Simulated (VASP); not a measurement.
Consider the following.

```xyz
2
Lattice="3.6804 -1.8800 0.0000 3.6804 1.8800 0.0000 2.7200 0.0000 3.1114" Properties=species:S:1:pos:R:3 pbc="T T T"
As     2.2883     0.0000     0.7063
As     7.7924     0.0000     2.4051
```

The numbers are results of r2SCAN meta-GGA, VASP's PBE PAW potentials (set 64) (plane waves; VASP 6.6.1), not measurements. Run with 520 eV cut-off, 11×11×11 Γ-centred mesh, first-order Methfessel-Paxton smearing of 0.10 eV, potentials As.

Energy and stress use the plane-wave basis of the starting cell.

Problem. The ions, cell shape and volume are relaxed. Which structure does the run end with?

Solution. 
```xyz
2
Lattice="5.1540 -1.7950 0.5062 5.1540 1.7950 0.5062 4.2371 0.0000 3.4769" Properties=species:S:1:pos:R:3 pbc="T T T"
As     3.0784     0.0000     0.9501
As    11.4667     0.0000     3.5392
```
Space group R-3m (166), at a tolerance of 0.03 Å.

Problem. How do energy and volume change from the first to the last step?

Solution. The energy (σ→0) changes by -17.3 meV/atom and the volume by +31.5 %, in 26 ionic steps.

| step | E(σ→0) (eV) | max force (eV/Å) | pressure (GPa) | volume (Å³) |
|---|---|---|---|---|
| 1 | -29.3806 | 0.010 | 1.50 | 43.06 |
| 2 | -29.3834 | 0.187 | -0.73 | 44.32 |
| 3 | -29.3844 | 0.128 | 0.00 | 43.89 |
| 4 | -29.3858 | 0.057 | 0.03 | 44.06 |
| 5 | -29.3865 | 0.053 | 0.07 | 44.33 |
| 6 | -29.3876 | 0.046 | 0.01 | 44.53 |
| 7 | -29.3900 | 0.027 | -0.13 | 45.10 |
| 8 | -29.3930 | 0.020 | -0.27 | 46.21 |
| 9 | -29.3974 | 0.094 | -0.40 | 48.31 |
| 10 | -29.4066 | 0.105 | 0.32 | 52.05 |
| 11 | -29.2811 | 0.314 | 5.32 | 57.78 |
| 12 | -29.3988 | 0.489 | 1.77 | 52.37 |
| 13 | -29.3743 | 0.636 | 3.71 | 55.33 |
| 14 | -29.3890 | 0.620 | 3.07 | 54.45 |
| 15 | -29.3839 | 0.630 | 3.33 | 54.81 |
| 16 | -29.3841 | 0.621 | 3.32 | 54.86 |
| 17 | -29.3847 | 0.595 | 3.26 | 55.00 |
| 18 | -29.3856 | 0.543 | 3.17 | 55.27 |
| 19 | -29.3863 | 0.439 | 2.98 | 55.82 |
| 20 | -29.3871 | 0.433 | 2.94 | 55.83 |
| 21 | -29.3895 | 0.413 | 2.81 | 55.87 |
| 22 | -29.3940 | 0.373 | 2.54 | 55.94 |
| 23 | -29.4015 | 0.297 | 2.02 | 56.07 |
| 24 | -29.4115 | 0.152 | 1.03 | 56.34 |
| 25 | -29.4131 | 0.105 | -0.76 | 56.84 |
| 26 | -29.4153 | 0.000 | -0.03 | 56.63 |

The run starts from As in the A7 structure (grey arsenic) and pulls its layers far apart, with the space group unchanged. The end state has a gap of 0.61 eV on the mesh, whereas real grey arsenic is a semimetal with closely spaced layers, so it isn't a good model of that phase. No dispersion correction was used, and after so large an expansion the basis of the starting cell is coarser than the cut-off suggests. Symmetry was kept, so distortions that lower it aren't found.
